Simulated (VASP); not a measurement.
Level of theory: AM05 GGA, VASP's PBE PAW potentials (set 64) (plane waves; VASP).

Input for VASP

### POSCAR
```
WC
1
    1.4478608710    -2.5077686647     0.0000000000
    1.4478608710     2.5077686647    -0.0000000000
   -0.0000000000     0.0000000000     2.8240028978
W C
1 1
Direct
  0.0000000000   0.0000000000   0.0000000000
  0.3333330000   0.6666670000   0.5000000000
```

### KPOINTS
```
k-points along high-symmetry lines
10
Line-mode
Reciprocal
  0.000000   0.000000   0.000000 ! GAMMA
  0.500000  -0.000000   0.000000 ! M

  0.500000  -0.000000   0.000000 ! M
  0.333333   0.333333   0.000000 ! K

  0.333333   0.333333   0.000000 ! K
  0.000000   0.000000   0.000000 ! GAMMA

  0.000000   0.000000   0.000000 ! GAMMA
  0.000000   0.000000   0.500000 ! A

  0.000000   0.000000   0.500000 ! A
  0.500000  -0.000000   0.500000 ! L

  0.500000  -0.000000   0.500000 ! L
  0.333333   0.333333   0.500000 ! H

  0.333333   0.333333   0.500000 ! H
  0.000000   0.000000   0.500000 ! A

  0.500000  -0.000000   0.500000 ! L
  0.500000  -0.000000   0.000000 ! M

  0.333333   0.333333   0.500000 ! H
  0.333333   0.333333   0.000000 ! K
```

### INCAR
```
ALGO = Normal
EDIFF = 1E-7
ENCUT = 520
GGA = AM
ICHARG = 11
ISMEAR = 0
LASPH = T
LCHARG = F
LMAXMIX = 6
LORBIT = 11
LREAL = F
LWAVE = F
NELM = 100
PREC = Accurate
SIGMA = 0.05
SYSTEM = WC
```

POTCAR, in this order: W_sv C (PBE.64 set). Program: vasp_std. Read from the step before: CHGCAR.

What VASP printed:

**OSZICAR**
```
       N       E                     dE             d eps       ncg     rms          rms(c)
DAV:   1     0.110500118138E+03    0.11050E+03   -0.10073E+04  2340   0.156E+03
DAV:   2    -0.190343029977E+02   -0.12953E+03   -0.12608E+03  2660   0.378E+02
DAV:   3    -0.224665822549E+02   -0.34323E+01   -0.33337E+01  2826   0.567E+01
DAV:   4    -0.224997442572E+02   -0.33162E-01   -0.33131E-01  2629   0.578E+00
DAV:   5    -0.225000137175E+02   -0.26946E-03   -0.26944E-03  2745   0.542E-01
DAV:   6    -0.225000180829E+02   -0.43654E-05   -0.43655E-05  2595   0.694E-02
DAV:   7    -0.225000181830E+02   -0.10012E-06   -0.10043E-06  2838   0.983E-03
DAV:   8    -0.225000181849E+02   -0.19027E-08   -0.23543E-08  1752   0.156E-03
   1 F= -.22500018E+02 E0= -.22499015E+02  d E =-.200656E-02
```

OUTCAR:
```
 val. band max:       11.3709173372   @ k =   0.0000   0.0000   0.1667

 cond. band min:      11.3948315349   @ k =   0.5000   0.0000   0.5000



 k-point     1 :       0.0000    0.0000    0.0000
  band No.  band energies     occupation
      1     -62.8726      2.00000
      2     -26.8333      2.00000
      3     -26.7308      2.00000
      4     -26.7308      2.00000
      5      -3.4219      2.00000
      6       6.6831      2.00000
      7       7.7058      2.00000
      8       7.7058      2.00000
      9      11.2233      1.99999
     10      14.3694      0.00000
     11      14.3694      0.00000
     12      16.8236      0.00000
     13      16.8237      0.00000

 k-point     2 :       0.0556    0.0000    0.0000
  band No.  band energies     occupation
      1     -62.8708      2.00000
      2     -26.8298      2.00000
      3     -26.7581      2.00000
      4     -26.7370      2.00000
      5      -3.3383      2.00000
      6       6.7137      2.00000
      7       7.5849      2.00000
      8       7.7836      2.00000
      9      10.9585      2.00000
     10      14.3390      0.00000
     11      14.6619      0.00000
     12      16.6489      0.00000
     13      16.7628      0.00000

 k-point     3 :       0.1111    0.0000    0.0000
  band No.  band energies     occupation
      1     -62.8655      2.00000
      2     -26.8358      2.00000
      3     -26.8198      2.00000
      4     -26.7546      2.00000
      5      -3.0941      2.00000
      6       6.6899      2.00000
      7       7.3804      2.00000
      8       8.0113      2.00000
      9      10.3668      2.00000
     10      14.2525      0.00000
     11      15.3256      0.00000
     12      16.1906      0.00000
     13      16.5976      0.00000

 k-point     4 :       0.1667    0.0000    0.0000
  band No.  band energies     occupation
      1     -62.8573      2.00000
      2     -26.9532      2.00000
      3     -26.8043      2.00000
      4     -26.7814      2.00000
...
```

The density is held fixed in this step, so its total energy and stress have no physical meaning. Unless said otherwise, spin-orbit coupling is left out, though it shifts the bands of the heavy elements here.

The compound is WC in the wc structure. It was relaxed first. It is a metal at this level: the printed valence band maximum and conduction band minimum are only the levels on this path next to the Fermi level of this run, and their difference is no band gap. That Fermi level and the occupations come from filling the k-points of the path alone, so the crystal's Fermi level has to be taken from the self-consistent run on a regular mesh.
